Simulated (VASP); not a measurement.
Data:

```yaml
crystal:
  lattice:
    - [4.40030, 0.00000, 0.00000]
    - [0.00000, 4.40030, 0.00000]
    - [0.00000, 0.00000, 6.17613]
  atoms:
    - { symbol: Cd, position: [0.50000, 0.00000, 0.76745] }
    - { symbol: Cd, position: [0.00000, 0.50000, 0.23255] }
    - { symbol: Te, position: [0.00000, 0.00000, 0.50000] }
    - { symbol: Se, position: [0.50000, 0.50000, 0.00000] }
```

Method: LDA (Ceperley-Alder, Perdew-Zunger) with spin-orbit coupling, VASP's LDA PAW potentials (set 64) (plane waves; VASP 6.6.1). Run with 400 eV cut-off, 5×5×4 Γ-centred mesh, Gaussian smearing of 0.050 eV, potentials Cd Te Se.

Problem. The job: Cd2TeSe (space group P-4m2), 4 atoms, LDA+SOC, static run, 400 eV, 5×5×4 Γ-centred mesh, followed in the same run by bands along nine high-symmetry lines with 5 k-points each. Roughly how much core time does it take on a busy server core?

Solution. About 5 core-minutes (one run on a shared machine, a rough figure). It had 21 irreducible k-points, 44 bands, up to 4376 plane waves and 13 electronic steps.

The structure comes from a computed database's Cd2TeSe entry (P-4m2); how it stands against other phases isn't given here. It was relaxed first, which changed the volume by -7 %.
